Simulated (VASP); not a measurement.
Consider the following.

```yaml
crystal:
  lattice:
    - [0.00000, 2.57538, 2.57538]
    - [2.57538, 0.00000, 2.57538]
    - [2.57538, 2.57538, 0.00000]
  atoms:
    - { symbol: La, position: [0.00000, 0.00000, 0.00000] }
```

Method: PBEsol GGA with spin-orbit coupling, VASP's PBE PAW potentials (set 64) (plane waves; VASP 6.6.1). Numerical set-up: 400 eV cut-off, 11×11×11 Γ-centred mesh, Gaussian smearing of 0.050 eV, potentials La.

Task: Give the energies of bands 9 to 17 at the high-symmetry points, in eV from the Fermi level.

Result: 
```
band      Γ      X      U      L      W
----  -----  -----  -----  -----  -----
9     -3.15  -2.19  -1.47  -1.81  -0.88
10    -3.15  -2.19  -1.47  -1.81  -0.88
11     1.40  -1.58  -0.29   1.26   0.46
12     1.40  -1.58  -0.29   1.26   0.46
13     1.52   2.07   1.72   1.40   0.59
14     1.52   2.07   1.72   1.40   0.59
15     1.52   2.09   1.90   1.43   1.44
16     1.52   2.09   1.90   1.43   1.44
17     1.66   2.09   2.03   2.01   2.12
```

It has no gap at this level: it comes out as a metal or semimetal.

The structure was generated: La was put into the fcc type (Fm-3m), which need not be its known phase. It was relaxed first, which changed the volume by -9 %.
